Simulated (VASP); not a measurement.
# HfIr3 in VASP: a series of runs

HfIr3 is run at these levels: PBEsol; tasks: single point.

Everything below comes from runs of VASP 6.6.1. Logs are shortened: lines on timing, memory, paths and dates and some standing lists are left out, and cuts for length are marked.

## 1. The cell of the first run

Symmetry: Pm-3m, No. 221, cubic system. The conventional cell has a = 3.976 Å, b = 3.976 Å, c = 3.976 Å, α = 90.00°, β = 90.00°, γ = 90.00°. Hf (site symmetry m-3m) has 12 Ir at 2.81 Å within 3.7 Å. Ir (site symmetry 4/mmm) has 4 Hf at 2.81 Å and 8 Ir at 2.81 Å within 3.7 Å.

## 2. Single point, PBEsol (15.71 Å³/atom)

Input file INCAR:

```
SYSTEM = HfIr3
PREC = Accurate ; ENCUT = 520
EDIFF = 1E-6 ; ISMEAR = 0
SIGMA = 0.05 ; LREAL = .FALSE.
LASPH = .TRUE. ; NELM = 60
ALGO = Normal ; ISIF = 2
LWAVE = .FALSE. ; LCHARG = .FALSE.
GGA = PS ; NBANDS = 26
```

Input file KPOINTS:

```
regular mesh
0
G
  8 8 8
  0 0 0
```

Input file POSCAR:

```
HfIr3
1.0
    3.9755548308      0.0000000000      0.0000000000
    0.0000000000      3.9755548308      0.0000000000
    0.0000000000      0.0000000000      3.9755548308
Hf Ir
1 3
Direct
    0.0000000000      0.0000000000      0.0000000000
    0.0000000000      0.5000000000      0.5000000000
    0.5000000000      0.5000000000      0.0000000000
    0.5000000000      0.0000000000      0.5000000000
```

Potentials or basis: VASP PAW PBE potentials, release 64 (Hf_pv, Ir).

On the command line:

```
$ cat potpaw_PBE.64/Hf_pv/POTCAR potpaw_PBE.64/Ir/POTCAR > POTCAR
$ mpirun -np 1 vasp_std > vasp.out
```

OUTCAR:

```text
SYSTEM = HfIr3
   PREC = Accurate
   ENCUT = 520
   EDIFF = 1E-6
   ISMEAR = 0
   LREAL = .FALSE.
   LASPH = .TRUE.
   NELM = 60
   ISIF = 2
   GGA = PS

 ion  position               nearest neighbor table
   1  0.000  0.000  0.000-   2 2.81   3 2.81   4 2.81   2 2.81   4 2.81   2 2.81   3 2.81   2 2.81
                             3 2.81   4 2.81   4 2.81   3 2.81
   2  0.000  0.500  0.500-   1 2.81   3 2.81   4 2.81   1 2.81   3 2.81   1 2.81   4 2.81   1 2.81
                             3 2.81   4 2.81   3 2.81   4 2.81
   3  0.500  0.500  0.000-   1 2.81   2 2.81   4 2.81   2 2.81   4 2.81   1 2.81   4 2.81   4 2.81
                             1 2.81   2 2.81   2 2.81   1 2.81
   4  0.500  0.000  0.500-   1 2.81   2 2.81   3 2.81   1 2.81   3 2.81   2 2.81   3 2.81   3 2.81
                             1 2.81   2 2.81   1 2.81   2 2.81

  LATTYP: Found a simple cubic cell.
 ALAT       =     3.9755548308

  Lattice vectors:

 A1 = (   3.9755548308,   0.0000000000,   0.0000000000)
 A2 = (   0.0000000000,   3.9755548308,   0.0000000000)
 A3 = (   0.0000000000,   0.0000000000,   3.9755548308)

Analysis of symmetry for initial positions (statically):
=====================================================================
 Subroutine PRICEL returns:
 Original cell was already a primitive cell.

 Routine SETGRP: Setting up the symmetry group for a
 simple cubic supercell.

 Subroutine GETGRP returns: Found 48 space group operations
 (whereof 48 operations were pure point group operations)
 out of a pool of 48 trial point group operations.

The static configuration has the point symmetry O_h .

Analysis of symmetry for dynamics (positions and initial velocities):
=====================================================================
 Subroutine PRICEL returns:
 Original cell was already a primitive cell.

 Routine SETGRP: Setting up the symmetry group for a
 simple cubic supercell.

 Subroutine GETGRP returns: Found 48 space group operations
 (whereof 48 operations were pure point group operations)
 out of a pool of 48 trial point group operations.

The dynamic configuration has the point symmetry O_h .

 Subroutine INISYM returns: Found 48 space group operations
 (whereof 48 operations are pure point group operations),
 and found     1 'primitive' translations

----------------------------------------------------------------------------------------

                                     Primitive cell

[... 94 lines left out ...]
   EDIFF  = 0.1E-05   stopping-criterion for ELM
   LREAL  =      F    real-space projection
   EDIFFG = 0.1E-04   stopping-criterion for IOM
   NSW    =      0    number of steps for IOM
   IBRION =     -1    ionic relax: 0-MD 1-quasi-New 2-CG
   NFREE  =      0    steps in history (QN), initial steepest desc. (CG)
   ISIF   =      2    stress and relaxation
   ISYM   =      2    0-nonsym 1-usesym 2-fastsym
   POTIM  = 0.5000    time-step for ionic-motion
   TEBEG  =    0.0;   TEEND  =   0.0 temperature during run
   PSTRESS=    0.0 pullay stress
   NELECT =      37.0000    total number of electrons
   NUPDOWN=      -1.0000    fix difference up-down
   EMIN   =  10.00;   EMAX   =-10.00  energy-range for DOS
   EFERMI =   0.00;   METHOD = LEGACY
   ISMEAR =     0;   SIGMA  =   0.05  broadening in eV -4-tet -1-fermi 0-gaus
   EFERMI_NEDOS =   21; number of points for ismear=-14 and -15
   IALGO  =     38    algorithm
   IMIX   =      4    mixing-type and parameters
     AMIX     =   0.40;   BMIX     =  1.00
     AMIX_MAG =   1.60;   BMIX_MAG =  1.00
  volume/ion in A,a.u.               =      15.71       106.01
  Fermi-wavevector in a.u.,A,eV,Ry     =   1.372180  2.593044 25.618099  1.882877
  Thomas-Fermi vector in A             =   2.497810
   LORBIT       =      0    0 simple, 1 ext, 2 COOP (PROOUT), +10 PAW based schemes
   GGA     = PS    functional components
   LHFCALC =     F    Hartree Fock is set to
   AEXX    =    0.0000 exact exchange contribution
   IVDW    =     0    specifies the selected vdW correction
   LEPSILON=     F    determine dielectric tensor
   LRPA    =     F    only Hartree local field effects (RPA)
 non-spin polarized calculation
 Gauss-broadening in eV      SIGMA  =   0.05
  energy-cutoff  :      520.00
  volume of cell :       62.83
 maximum number of plane-waves:      1743
 NGX is ok and might be reduce to    30
   NGX = 15   NGY = 15   NGZ = 15

 number of electron      37.0000007 magnetization

 Free energy of the ion-electron system (eV)
  ---------------------------------------------------
  ext. energy  EPLUGINS =         0.00000000
  ---------------------------------------------------
  free energy    TOTEN  =       -43.12092498 eV

  energy without entropy =      -43.11594044  energy(sigma->0) =      -43.11843271

 E-fermi :   7.8041     XC(G=0): -13.3912

 val. band max:        7.7938174717   @ k =   0.3750   0.2500   0.0000
 cond. band min:       7.8072431106   @ k =   0.2500   0.0000   0.0000
 fundamental gap:      0.0134256389
 Fermi energy:         7.8041464413

 k-point     1 :       0.0000    0.0000    0.0000
  band No.  band energies     occupation
      1     -22.1099      2.00000
      2     -22.1099      2.00000
      3     -22.1099      2.00000
      4      -1.4948      2.00000
      5       1.7360      2.00000
      6       1.7510      2.00000
[... 685 lines left out ...]
     25      11.9280      0.00000
     26      14.4209      0.00000

 [... further k-points ...]

------------------------ aborting loop because EDIFF is reached ----------------------------------------

  FORCE on cell =-STRESS in cart. coord.  units (eV):
  Direction    XX          YY          ZZ          XY          YZ          ZX
  --------------------------------------------------------------------------------------
  -------------------------------------------------------------------------------------
  Total       -4.5436275     -4.5436275     -4.5436275     -0.0000000      0.0000000     -0.0000000
  in kB     -115.8564074   -115.8564074   -115.8564074     -0.0000000      0.0000000     -0.0000000
  external PRESSURE =    -115.8564074 kB  Pullay stress =       0.0000000 kB

 VOLUME and BASIS-vectors are now :
 -----------------------------------------------------------------------------
  energy-cutoff  :      520.00
  volume of cell :       62.83
      direct lattice vectors                 reciprocal lattice vectors
     3.975554831  0.000000000  0.000000000     0.251537217  0.000000000  0.000000000
     0.000000000  3.975554831  0.000000000     0.000000000  0.251537217  0.000000000
     0.000000000  0.000000000  3.975554831     0.000000000  0.000000000  0.251537217

 POSITION                                       TOTAL-FORCE (eV/Angst)
 -----------------------------------------------------------------------------------
      0.00000      0.00000      0.00000         0.000000      0.000000      0.000000
      0.00000      1.98778      1.98778         0.000000      0.000000      0.000000
      1.98778      1.98778      0.00000         0.000000      0.000000      0.000000
      1.98778      0.00000      1.98778         0.000000      0.000000      0.000000
 -----------------------------------------------------------------------------------
    total drift:                                0.000000      0.000000     -0.000000

  FREE ENERGIE OF THE ION-ELECTRON SYSTEM (eV)
  ---------------------------------------------------
  free  energy   TOTEN  =       -43.1209249780 eV

  energy  without entropy=      -43.1159404407  energy(sigma->0) =      -43.11843271
```

It took 30 s on 1 thread of Intel Xeon Platinum 8559C (Emerald Rapids), shared host; peak memory 0.2 GiB.

Results:

```yaml
Free_energy: -43.1209 eV
Pressure: -11.6 GPa
Band_gap_on_the_k_mesh: zero (an odd number of electrons rules out a gap without spin polarisation)
```

Caveat: the cell stands under tension; the PAW data sets were made with another functional, which shifts forces and pressure a little; spin-orbit coupling is left out, which moves the levels of the heavy elements.

## 3. Single point, PBEsol

This run uses another cell than the first one, of 15.10 Å³/atom.

Input file INCAR:

```
PREC = Accurate ; ENCUT = 520
EDIFF = 1E-6 ; ISMEAR = 0
SIGMA = 0.05 ; LREAL = F
LASPH = T ; NELM = 80
ALGO = Normal ; ISIF = 2
LWAVE = F ; LCHARG = F
GGA = PS ; NBANDS = 26
```

Input file KPOINTS:

```
Automatic mesh
0
Gamma
  8 8 8
```

Input file POSCAR:

```
HfIr3
1.0
    3.9239184040      0.0000000000      0.0000000000
    0.0000000000      3.9239184040     -0.0196195920
    0.0000000000     -0.0196195920      3.9239184040
Hf Ir
1 3
Direct
    0.0000000000      0.0000000000      0.0000000000
    0.0000000000      0.5000000000      0.5000000000
    0.5000000000      0.5000000000      0.0000000000
    0.5000000000      0.0000000000      0.5000000000
```

Potentials or basis: VASP PAW PBE potentials, release 64 (Hf_pv, Ir).

On the command line:

```
$ cat potpaw_PBE.64/Hf_pv/POTCAR potpaw_PBE.64/Ir/POTCAR > POTCAR
$ mpirun -np 1 vasp_std > vasp.out
```

Wall time 84 s (1 thread of Intel Xeon Platinum 8559C (Emerald Rapids), shared host); peak memory 0.28 GiB.

It converged, with:

| Quantity | Value |
| --- | --- |
| Free energy | -43.2110 eV |
| Pressure | -0.6 GPa |
| Band gap on the k mesh | zero (an odd number of electrons rules out a gap without spin polarisation) |

Stress tensor (GPa, compression positive):
```
-0.60  0.00  0.00
 0.00 -0.56  2.26
 0.00  2.26 -0.56
```

Levels at points of the mesh, in eV from the Fermi level:
| k point | band 15 | band 16 | band 17 | band 18 | band 19 | band 20 | band 21 | band 22 | band 23 | band 24 |
| --- | --- | --- | --- | --- | --- | --- | --- | --- | --- | --- |
| (0.00, 0.00, 0.00) | 0.02 | 1.34 | 1.92 | 1.93 | 1.93 | 2.91 | 2.92 | 2.93 | 4.83 | 4.84 |
| (0.50, 0.00, 0.00) | -1.70 | -1.19 | -1.13 | -1.03 | 0.37 | 1.93 | 1.97 | 2.07 | 3.18 | 3.74 |
| (0.00, 0.50, 0.00) | -1.70 | -1.19 | -1.08 | -1.08 | 0.37 | 1.93 | 2.02 | 2.02 | 3.18 | 3.74 |
| (0.50, 0.50, 0.00) | -1.72 | -1.67 | -1.60 | -1.60 | -0.72 | -0.67 | 2.94 | 2.94 | 3.34 | 3.34 |
| (0.00, 0.50, 0.50) | -1.72 | -1.67 | -1.67 | -1.52 | -0.73 | -0.65 | 2.90 | 2.98 | 3.22 | 3.46 |
| (0.50, 0.50, 0.50) | -1.67 | -0.18 | 0.78 | 0.84 | 0.89 | 1.34 | 1.39 | 1.43 | 3.89 | 3.97 |

Caveat: the PAW data sets were made with another functional, which shifts forces and pressure a little; spin-orbit coupling is left out, which moves the levels of the heavy elements.

## 4. Single point, PBEsol (atom 2 (Ir) moved 0.12 Å along z)

Input file INCAR:

```
SYSTEM = HfIr3
  PREC = Accurate
  ENCUT = 520
  EDIFF = 1E-7
  ISMEAR = 0
  SIGMA = 0.05
  LREAL = .False.
  LASPH = .True.
  NELM = 100
  ALGO = Normal
  ISIF = 2
  LWAVE = .False.
  LCHARG = .False.
  GGA = PS
  NBANDS = 26
```

Input file KPOINTS:

```
regular mesh
0
Gamma
  8 8 8
  0 0 0
```

Input file POSCAR:

```
HfIr3
1.0
    3.9239184040      0.0000000000      0.0000000000
    0.0000000000      3.9239184040      0.0000000000
    0.0000000000      0.0000000000      3.9239184040
Hf Ir
1 3
Direct
    0.0000000000      0.0000000000      0.0000000000
    0.0000000000      0.5000000000      0.5305816757
    0.5000000000      0.5000000000      0.0000000000
    0.5000000000      0.0000000000      0.5000000000
```

Potentials or basis: VASP PAW PBE potentials, release 64 (Hf_pv, Ir).

On the command line:

```
$ cat potpaw_PBE.64/Hf_pv/POTCAR potpaw_PBE.64/Ir/POTCAR > POTCAR
$ mpirun -np 1 vasp_std > vasp.out
```

OUTCAR:

```text
SYSTEM = HfIr3
   PREC = Accurate
   ENCUT = 520
   EDIFF = 1E-7
   ISMEAR = 0
   LREAL = .False.
   LASPH = .True.
   NELM = 100
   ISIF = 2
   GGA = PS

 ion  position               nearest neighbor table
   1  0.000  0.000  0.000-   2 2.69   2 2.69   4 2.77   4 2.77   3 2.77   3 2.77   3 2.77   4 2.77
                             4 2.77   3 2.77   2 2.86   2 2.86
   2  0.000  0.500  0.531-   1 2.69   3 2.69   1 2.69   3 2.69   4 2.78   4 2.78   4 2.78   4 2.78
                             1 2.86   3 2.86   3 2.86   1 2.86
   3  0.500  0.500  0.000-   2 2.69   2 2.69   4 2.77   4 2.77   1 2.77   4 2.77   4 2.77   1 2.77
                             1 2.77   1 2.77   2 2.86   2 2.86
   4  0.500  0.000  0.500-   1 2.77   3 2.77   1 2.77   3 2.77   3 2.77   3 2.77   1 2.77   1 2.77
[... 901 lines left out ...]
  Total        0.0890037      0.2758381      0.1359040      0.0000000      0.0000000      0.0000000
  in kB        2.3602552      7.3148415      3.6039852      0.0000000      0.0000000      0.0000000
  external PRESSURE =       4.4263607 kB  Pullay stress =       0.0000000 kB

 VOLUME and BASIS-vectors are now :
 -----------------------------------------------------------------------------
  energy-cutoff  :      520.00
  volume of cell :       60.42
      direct lattice vectors                 reciprocal lattice vectors
     3.923918404  0.000000000  0.000000000     0.254847297  0.000000000  0.000000000
     0.000000000  3.923918404  0.000000000     0.000000000  0.254847297  0.000000000
     0.000000000  0.000000000  3.923918404     0.000000000  0.000000000  0.254847297

 POSITION                                       TOTAL-FORCE (eV/Angst)
 -----------------------------------------------------------------------------------
      0.00000      0.00000      0.00000         0.000000      0.000000      0.696193
      0.00000      1.96196      2.08196         0.000000      0.000000     -1.502701
      1.96196      1.96196      0.00000         0.000000      0.000000      0.622367
      1.96196      0.00000      1.96196         0.000000      0.000000      0.184142
 -----------------------------------------------------------------------------------
    total drift:                                0.000000      0.000000     -0.000067

  FREE ENERGIE OF THE ION-ELECTRON SYSTEM (eV)
  ---------------------------------------------------
  free  energy   TOTEN  =       -43.1268122034 eV

  energy  without entropy=      -43.1217518274  energy(sigma->0) =      -43.12428202
```

OSZICAR:

```text
N       E                     dE             d eps       ncg     rms          rms(c)
DAV:   1     0.328338162383E+03    0.32834E+03   -0.17144E+04  6500   0.140E+03
DAV:   2    -0.242711324068E+02   -0.35261E+03   -0.33632E+03  6508   0.431E+02
DAV:   3    -0.449182264744E+02   -0.20647E+02   -0.19631E+02  8210   0.974E+01
DAV:   4    -0.456047854848E+02   -0.68656E+00   -0.68032E+00  7870   0.179E+01
DAV:   5    -0.456222094807E+02   -0.17424E-01   -0.17403E-01  7736   0.263E+00    0.766E+01
DAV:   6    -0.435929684508E+02    0.20292E+01   -0.60120E+00  8546   0.211E+01    0.344E+01
DAV:   7    -0.432183027927E+02    0.37467E+00   -0.13893E+00  8540   0.695E+00    0.159E+01
DAV:   8    -0.431433448964E+02    0.74958E-01   -0.55187E-01  8522   0.679E+00    0.300E+00
DAV:   9    -0.431378973731E+02    0.54475E-02   -0.10492E-01  8944   0.420E+00    0.135E+00
DAV:  10    -0.431271217123E+02    0.10776E-01   -0.39817E-02  8836   0.240E+00    0.816E-01
DAV:  11    -0.431268569164E+02    0.26480E-03   -0.31145E-03  8408   0.545E-01    0.217E-01
DAV:  12    -0.431268287903E+02    0.28126E-04   -0.15616E-04  8818   0.127E-01    0.170E-01
DAV:  13    -0.431268131946E+02    0.15596E-04   -0.47499E-05  7854   0.700E-02    0.473E-02
DAV:  14    -0.431268125220E+02    0.67267E-06   -0.87513E-06  9048   0.309E-02    0.450E-02
DAV:  15    -0.431268122866E+02    0.23536E-06   -0.21713E-06  8166   0.103E-02    0.574E-03
DAV:  16    -0.431268122034E+02    0.83226E-07   -0.21167E-07  4958   0.401E-03
   1 F= -.43126812E+02 E0= -.43124282E+02  d E =-.506038E-02
```

stdout:

```text
POSCAR found type information on POSCAR HfIr
 POSCAR found :  2 types and       4 ions
 scaLAPACK will be used
 -----------------------------------------------------------------------------
|                                                                             |
|                                                                             |
|     You enforced a specific xc type in the INCAR file but a different       |
|     I HOPE YOU KNOW WHAT YOU ARE DOING!                                     |
|                                                                             |
 -----------------------------------------------------------------------------

 LDA part: xc-table for (Slater+PW92), standard interpolation
 POSCAR, INCAR and KPOINTS ok, starting setup
 FFT: planning ... GRIDC
 FFT: planning ... GRID_SOFT
 FFT: planning ... GRID
 WAVECAR not read
 entering main loop
```

Run time: 1.9 min. Hardware: 1 thread of Intel Xeon Platinum 8559C (Emerald Rapids), shared host; peak memory 0.3 GiB.

Results:

```
Free energy            : -43.1268 eV
Pressure               : 0.4 GPa
Largest force          : 1.503 eV/Å
Band gap on the k mesh : zero (an odd number of electrons rules out a gap without spin polarisation)
```

Forces in eV/Å, atoms in the order of the input:
```
Hf   0.000  0.000  0.696
Ir   0.000  0.000 -1.503
Ir   0.000  0.000  0.622
Ir   0.000  0.000  0.184
```

Levels at points of the mesh, in eV from the Fermi level:
```
           k point  band 15  band 16  band 17  band 18  band 19  band 20  band 21  band 22  band 23  band 24
(0.00, 0.00, 0.00)     0.02     1.27     1.87     1.87     1.92     2.92     2.92     3.00     4.85     4.87
(0.50, 0.00, 0.00)    -1.72    -1.16    -1.05    -1.01     0.37     1.93     2.02     2.05     3.19     3.71
(0.00, 0.50, 0.00)    -1.69    -1.20    -1.12    -1.05     0.37     1.60     2.08     2.35     3.24     3.75
(0.00, 0.00, 0.50)    -1.72    -1.12    -1.10    -1.05     0.32     1.90     2.03     2.04     3.29     3.74
(0.50, 0.50, 0.00)    -1.79    -1.71    -1.64    -1.58    -0.68    -0.62     2.87     2.94     3.40     3.40
(0.00, 0.50, 0.50)    -1.72    -1.69    -1.55    -1.51    -0.72    -0.62     2.96     2.97     3.33     3.34
(0.50, 0.00, 0.50)    -1.94    -1.70    -1.63    -1.33    -0.74    -0.64     2.95     3.01     3.16     3.31
(0.50, 0.50, 0.50)    -1.65    -0.20     0.78     0.83     0.88     1.31     1.40     1.43     3.95     3.96
```

Caveat: the cell differs from its parent crystal (atom 2 (Ir) moved 0.12 Å along z); the PAW data sets were made with another functional, which shifts forces and pressure a little; spin-orbit coupling is left out, which moves the levels of the heavy elements.

## 5. Overview

| cell | gap on the mesh (eV) | pressure (GPa) |
| --- | --- | --- |
| a = 3.976 Å, 4 atoms, atomic positions A | none | -11.6 |
| a = 3.924 Å, angles 90.6, 90.0, 90.0°, 4 atoms, atomic positions A | none | -0.6 |
| a = 3.924 Å, 4 atoms, atomic positions B | none | 0.4 |

Alike in all rows: task single point; level PBEsol; potentials or basis VASP PAW PBE potentials, release 64 (Hf_pv, Ir); no spin polarisation; k mesh 8 × 8 × 8; cutoff (eV) 520; smearing gaussian 0.05 eV.

Caveats: the PAW data sets were made with another functional, which shifts forces and pressure a little; spin-orbit coupling is left out, which moves the levels of the heavy elements; the cell stands under tension (at least some runs).

Absolute energies hang on the potentials; compare differences alone.
